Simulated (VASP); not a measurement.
Method: PBE GGA, VASP's PBE PAW potentials (set 64) (plane waves; VASP).

Input for VASP

KPOINTS:
```
Automatic mesh
0
Gamma
11 11 1
0 0 0
```

### INCAR
```
SYSTEM = MgI2
PREC = Accurate; ENCUT = 420; LREAL = .False.
LASPH = .True.
EDIFF = 1E-09; NELM = 100; ALGO = Normal
LMAXMIX = 4
ISMEAR = 1; SIGMA = 0.272
GGA = PE
IBRION = 2; NSW = 50; ISIF = 2
EDIFFG = -0.005
LWAVE = .False.; LCHARG = .False.
```

File POSCAR:
```
MgI2
1.0
  4.1015540000   0.0000000000   0.0000000000
 -2.0507770000   3.5520500000   0.0000000000
  0.0000000000   0.0000000000  17.3351160000
Mg I
1 2
Cart
  0.0000000000   0.0000000000   8.6675580000
 -0.0000020508   2.3680345173  10.3351094836
  2.0507790508   1.1840154827   7.0000065164
```

POTCAR, in this order: Mg I (PBE.64 set). Program: vasp_std.

Output of the run:

### OUTCAR
```
 ion  position               nearest neighbor table
   1  0.000  0.000  0.500-   2 2.90   3 2.90   3 2.90   2 2.90   3 2.90   2 2.90
   2  0.333  0.667  0.596-   1 2.90   1 2.90   1 2.90
   3  0.667  0.333  0.404-   1 2.90   1 2.90   1 2.90
  LATTYP: Found a hexagonal cell.
 ALAT       =     4.1015540000
 C/A-ratio  =     4.2264751360
 Subroutine PRICEL returns:
 Original cell was already a primitive cell.
 Subroutine GETGRP returns: Found 12 space group operations
The static configuration has the point symmetry D_3d.
The dynamic configuration has the point symmetry D_3d.
 Subroutine INISYM returns: Found 12 space group operations
 Subroutine IBZKPT returns following result:
 Found     16 irreducible k-points:

 Following reciprocal coordinates:
            Coordinates               Weight
  0.000000  0.000000  0.000000      1.000000
  0.090909 -0.000000  0.000000      6.000000
  0.181818  0.000000  0.000000      6.000000
  0.272727 -0.000000  0.000000      6.000000
  0.363636 -0.000000  0.000000      6.000000
  0.454545 -0.000000  0.000000      6.000000
  0.090909  0.090909  0.000000      6.000000
  0.181818  0.090909  0.000000     12.000000
  0.272727  0.090909  0.000000     12.000000
  0.363636  0.090909  0.000000     12.000000
  0.454545  0.090909  0.000000      6.000000
  0.181818  0.181818  0.000000      6.000000
  0.272727  0.181818  0.000000     12.000000
  0.363636  0.181818  0.000000     12.000000
  0.272727  0.272727  0.000000      6.000000
  0.363636  0.272727  0.000000      6.000000
   k-points           NKPTS =     16   k-points in BZ     NKDIM =     16   number of bands    NBANDS=     12
   number of dos      NEDOS =    301   number of ions     NIONS =      3
   total plane-waves  NPLWV =  94080
   dimension x,y,z NGX =    28 NGY =   28 NGZ =  120
   dimension x,y,z NGXF=    56 NGYF=   56 NGZF=  240
   ions per type =               1   2
   PREC   = accura    normal or accurate (medium, high low for compatibility)
   ISTART =      0    job   : 0-new  1-cont  2-samecut
   ICHARG =      2    charge: 1-file 2-atom 10-const
   ISPIN  =      1    spin polarized calculation?
   LNONCOLLINEAR =      F non collinear calculations
   LSORBIT =      F    spin-orbit coupling
   INIWAV =      1    electr: 0-lowe 1-rand  2-diag
   ENCUT  =  420.0 eV  30.87 Ry    5.56 a.u.   6.85  6.85 28.97*2*pi/ulx,y,z
   NELM   =    100;   NELMIN=  2; NELMDL= -5     # of ELM steps
   EDIFF  = 0.1E-08   stopping-criterion for ELM
   LREAL  =      F    real-space projection
   NLSPLINE    = F    spline interpolate recip. space projectors
   LMAXMIX     =    4 max onsite mixed and CHGCAR
   VOSKOWN=      0    Vosko Wilk Nusair interpolation
   EDIFFG = -.5E-02   stopping-criterion for IOM
   NSW    =     50    number of steps for IOM
   NBLOCK =      1;   KBLOCK =     50    inner block; outer block
   IBRION =      2    ionic relax: 0-MD 1-quasi-New 2-CG
   NFREE  =      1    steps in history (QN), initial steepest desc. (CG)
   ISIF   =      2    stress and relaxation
   ISYM   =      2    0-nonsym 1-usesym 2-fastsym
   TEIN   =    0.0    initial temperature
   TEBEG  =    0.0;   TEEND  =   0.0 temperature during run
   SMASS  =  -3.00    Nose mass-parameter (am)
   PSTRESS=    0.0 pullay stress
   NELECT =      16.0000    total number of electrons
   EFERMI =   0.00;   METHOD = LEGACY
   ISMEAR =     1;   SIGMA  =   0.27  broadening in eV -4-tet -1-fermi 0-gaus
   IALGO  =     38    algorithm
   LDIAG  =      T    sub-space diagonalisation (order eigenvalues)
   IMIX   =      4    mixing-type and parameters
     AMIX     =   0.40;   BMIX     =  1.00
     AMIX_MAG =   1.60;   BMIX_MAG =  1.00
     AMIN     =   0.10
   GGA     = PE    functional components
...
```

**OSZICAR**
```
       N       E                     dE             d eps       ncg     rms          rms(c)
DAV:   1     0.104432012552E+03    0.10443E+03   -0.43172E+03   384   0.790E+02
DAV:   2     0.368840699962E+01   -0.10074E+03   -0.95497E+02   708   0.139E+02
DAV:   3    -0.746323362067E+01   -0.11152E+02   -0.11078E+02   492   0.586E+01
DAV:   4    -0.782997315335E+01   -0.36674E+00   -0.36656E+00   484   0.129E+01
DAV:   5    -0.784153971900E+01   -0.11567E-01   -0.11566E-01   532   0.267E+00    0.412E+00
DAV:   6    -0.772448412192E+01    0.11706E+00   -0.14804E-01   460   0.211E+00    0.280E+00
DAV:   7    -0.770609618333E+01    0.18388E-01   -0.20206E-01   460   0.249E+00    0.563E-01
DAV:   8    -0.769981151492E+01    0.62847E-02   -0.22807E-02   436   0.872E-01    0.296E-01
DAV:   9    -0.769997970021E+01   -0.16819E-03   -0.16754E-03   500   0.276E-01    0.166E-01
DAV:  10    -0.769995541114E+01    0.24289E-04   -0.12277E-04   444   0.909E-02    0.400E-02
DAV:  11    -0.769999252016E+01   -0.37109E-04   -0.64328E-05   448   0.455E-02    0.515E-02
DAV:  12    -0.769999671117E+01   -0.41910E-05   -0.48087E-06   504   0.129E-02    0.244E-02
DAV:  13    -0.770002293017E+01   -0.26219E-04   -0.36995E-06   460   0.103E-02    0.180E-02
DAV:  14    -0.770004160507E+01   -0.18675E-04   -0.37560E-06   472   0.926E-03    0.282E-02
DAV:  15    -0.770004805275E+01   -0.64477E-05   -0.12763E-06   492   0.582E-03    0.122E-03
DAV:  16    -0.770005799256E+01   -0.99398E-05   -0.10045E-06   460   0.493E-03    0.109E-02
DAV:  17    -0.770006050934E+01   -0.25168E-05   -0.97036E-08   496   0.191E-03    0.491E-03
DAV:  18    -0.770006556915E+01   -0.50598E-05   -0.74517E-08   440   0.132E-03    0.246E-04
DAV:  19    -0.770006875295E+01   -0.31838E-05   -0.48644E-08   448   0.836E-04    0.213E-04
DAV:  20    -0.770006923415E+01   -0.48120E-06   -0.54346E-09   468   0.303E-04    0.214E-04
DAV:  21    -0.770006939877E+01   -0.16461E-06   -0.19482E-09   404   0.180E-04    0.197E-04
DAV:  22    -0.770006941178E+01   -0.13011E-07   -0.84544E-11   356   0.571E-05    0.131E-04
DAV:  23    -0.770006941191E+01   -0.13222E-09   -0.31430E-11   324   0.432E-05
   1 F= -.77000694E+01 E0= -.77032428E+01  d E =-.770007E+01
       N       E                     dE             d eps       ncg     rms          rms(c)
DAV:   1    -0.770318570750E+01   -0.31163E-02   -0.15131E-01   388   0.228E+00    0.176E-01
DAV:   2    -0.770374707967E+01   -0.56137E-03   -0.63560E-03   468   0.537E-01    0.625E-02
DAV:   3    -0.770373450341E+01    0.12576E-04   -0.92788E-05   492   0.861E-02    0.489E-02
DAV:   4    -0.770372740400E+01    0.70994E-05   -0.18716E-05   480   0.297E-02    0.216E-02
DAV:   5    -0.770372703319E+01    0.37081E-06   -0.43516E-06   456   0.133E-02    0.302E-03
DAV:   6    -0.770372701381E+01    0.19381E-07   -0.19994E-07   460   0.320E-03    0.249E-03
DAV:   7    -0.770372706523E+01   -0.51425E-07   -0.25030E-08   460   0.118E-03    0.135E-03
DAV:   8    -0.770372716552E+01   -0.10029E-06   -0.19916E-08   436   0.952E-04    0.399E-04
DAV:   9    -0.770372724265E+01   -0.77128E-07   -0.32513E-09   452   0.374E-04    0.979E-05
DAV:  10    -0.770372734530E+01   -0.10265E-06   -0.21877E-09   360   0.244E-04    0.118E-04
DAV:  11    -0.770372743315E+01   -0.87857E-07   -0.19300E-09   428   0.180E-04    0.957E-05
DAV:  12    -0.770372748205E+01   -0.48897E-07   -0.92181E-10   360   0.115E-04    0.279E-05
DAV:  13    -0.770372749446E+01   -0.12411E-07   -0.73582E-11   352   0.488E-05    0.306E-05
DAV:  14    -0.770372751054E+01   -0.16074E-07   -0.12400E-10   300   0.483E-05    0.109E-05
DAV:  15    -0.770372751455E+01   -0.40085E-08    0.53491E-11   356   0.180E-05    0.176E-05
DAV:  16    -0.770372751648E+01   -0.19340E-08    0.29375E-11   312   0.248E-05    0.108E-05
DAV:  17    -0.770372751672E+01   -0.24488E-09    0.83790E-11   364   0.811E-06
   2 F= -.77037275E+01 E0= -.77068240E+01  d E =-.365810E-02
       N       E                     dE             d eps       ncg     rms          rms(c)
DAV:   1    -0.770334890574E+01    0.37861E-03   -0.13596E+00   384   0.681E+00    0.513E-01
DAV:   2    -0.770842092907E+01   -0.50720E-02   -0.57244E-02   460   0.161E+00    0.189E-01
DAV:   3    -0.770830936609E+01    0.11156E-03   -0.83325E-04   492   0.259E-01    0.148E-01
DAV:   4    -0.770825002550E+01    0.59341E-04   -0.17778E-04   488   0.907E-02    0.653E-02
DAV:   5    -0.770825093181E+01   -0.90631E-06   -0.38187E-05   448   0.390E-02    0.951E-03
DAV:   6    -0.770825125662E+01   -0.32481E-06   -0.13835E-06   476   0.881E-03    0.748E-03
DAV:   7    -0.770825168114E+01   -0.42451E-06   -0.20416E-07   440   0.361E-03    0.377E-03
DAV:   8    -0.770825228366E+01   -0.60252E-06   -0.29115E-07   444   0.350E-03    0.821E-04
DAV:   9    -0.770825285798E+01   -0.57432E-06   -0.42908E-08   392   0.152E-03    0.218E-04
DAV:  10    -0.770825303440E+01   -0.17642E-06   -0.31522E-09   484   0.322E-04    0.174E-04
DAV:  11    -0.770825372656E+01   -0.69217E-06   -0.23335E-08   388   0.608E-04    0.364E-04
DAV:  12    -0.770825383321E+01   -0.10665E-06   -0.17097E-09   440   0.240E-04    0.101E-04
DAV:  13    -0.770825401030E+01   -0.17709E-06   -0.40176E-09   416   0.237E-04    0.825E-05
DAV:  14    -0.770825403835E+01   -0.28051E-07   -0.66220E-11   372   0.600E-05    0.501E-05
DAV:  15    -0.770825408739E+01   -0.49045E-07   -0.62918E-10   324   0.909E-05    0.462E-05
DAV:  16    -0.770825409413E+01   -0.67362E-08    0.45767E-11   360   0.265E-05    0.172E-05
DAV:  17    -0.770825410037E+01   -0.62357E-08   -0.46191E-12   320   0.334E-05    0.266E-05
DAV:  18    -0.770825410123E+01   -0.86811E-09    0.72456E-11   364   0.104E-05
   3 F= -.77082541E+01 E0= -.77112413E+01  d E =-.818469E-02
```

### OUTCAR
```
------------------------ aborting loop because EDIFF is reached ----------------------------------------
  FORCE on cell =-STRESS in cart. coord.  units (eV):
  Direction    XX          YY          ZZ          XY          YZ          ZX
  --------------------------------------------------------------------------------------
  Total        0.8850297      0.8850297     -0.0130004     -0.0000000      0.0000000      0.0000000
  in kB        5.6145397      5.6145398     -0.0824731     -0.0000000      0.0000000      0.0000000
  external PRESSURE =       3.7155354 kB  Pullay stress =       0.0000000 kB
  volume of cell :      252.55
      direct lattice vectors                 reciprocal lattice vectors
     4.101554000  0.000000000  0.000000000     0.243810029  0.140763784  0.000000000
    -2.050777000  3.552050000  0.000000000     0.000000000  0.281527569  0.000000000
     0.000000000  0.000000000 17.335116000     0.000000000  0.000000000  0.057686375
 POSITION                                       TOTAL-FORCE (eV/Angst)
 -----------------------------------------------------------------------------------
      0.00000      0.00000      8.66756        -0.000000      0.000000      0.000000
     -0.00000      2.36803     10.37544         0.000000      0.000000     -0.002855
      2.05078      1.18402      6.95967        -0.000000     -0.000000      0.002855
 -----------------------------------------------------------------------------------
    total drift:                               -0.000000     -0.000000      0.000000
  FREE ENERGIE OF THE ION-ELECTRON SYSTEM (eV)
  ---------------------------------------------------
  free  energy   TOTEN  =        -7.7082541012 eV

  energy  without entropy=       -7.7172157788  energy(sigma->0) =       -7.71124133

 reached required accuracy - stopping structural energy minimisation
```
(Selected blocks of OUTCAR.)

File CONTCAR:
```
MgI2
   1.00000000000000
     4.1015540000000001    0.0000000000000000    0.0000000000000000
    -2.0507770000000001    3.5520499999999999    0.0000000000000000
     0.0000000000000000    0.0000000000000000   17.3351159999999993
  Mg              I
     1     2
Direct
     0.0000000000000000    0.0000000000000000    0.5000000000000000
     0.3333330000000032    0.6666669999999968    0.5985216550978163
     0.6666669999999968    0.3333330000000032    0.4014783449021838
```

The cell holds a wide vacuum, so values per volume refer to the whole cell.

The cell is a sheet with vacuum, built from a generated structure.
